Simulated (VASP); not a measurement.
```
CELL_PARAMETERS angstrom
      0.00000     2.89160     2.89160
      2.89160     0.00000     2.89160
      2.89160     2.89160     0.00000
ATOMIC_POSITIONS crystal
  Ga 0.00000 0.00000 0.00000
  Fe 0.50000 0.50000 0.50000
  Fe 0.75000 0.75000 0.75000
  Fe 0.25000 0.25000 0.25000
```

The base run (VASP): PBE GGA, plane waves, VASP's PBE PAW potentials (set 64). Run with 400 eV cut-off, 8×8×8 Γ-centred mesh, first-order Methfessel-Paxton smearing of 0.10 eV, potentials Ga_d Fe.

The run has a spin-polarised start.

The base run took about 50 core-seconds. Times come from single runs on busy shared machines, so they are rough: good to a factor of about 2.

Pressures at a finite cut-off hold a Pulay part. With the base run's potentials, the rows at 400, 520 and 800 eV show its size. Fe_sv was run at 520 eV only, so how much of its different pressure is a Pulay part wasn't tested.

| setting | cost over the base run | electronic steps | bands | pressure (GPa) |
|---|---|---|---|---|
| base run | reference | 17 | 25 | -2.91 |
| ENCUT = 520, POTCAR Ga Fe (PBE.64 set) | within a factor of 2 | 16 | 20 | -2.46 |
| ENCUT = 520, POTCAR Ga_d Fe_pv (PBE.64 set) | within a factor of 2 | 16 | 36 | -2.34 |
| ENCUT = 520 | within a factor of 2 | 17 | 25 | -2.32 |
| ENCUT = 520, POTCAR Ga_d Fe_sv (PBE.64 set) | about 2 times | 16 | 39 | -4.61 |
| ENCUT = 800, POTCAR Ga_h Fe (PBE.64 set) | about 3 times | 16 | 25 | -2.33 |
| ENCUT = 800 | about 3 times | 17 | 25 | -2.31 |

Left out are runs that failed, have no time on record or changed the cell.

The structure comes from a computed database's GaFe3 entry (Fm-3m); how it stands against other phases isn't given here. The cell was not relaxed at this level.
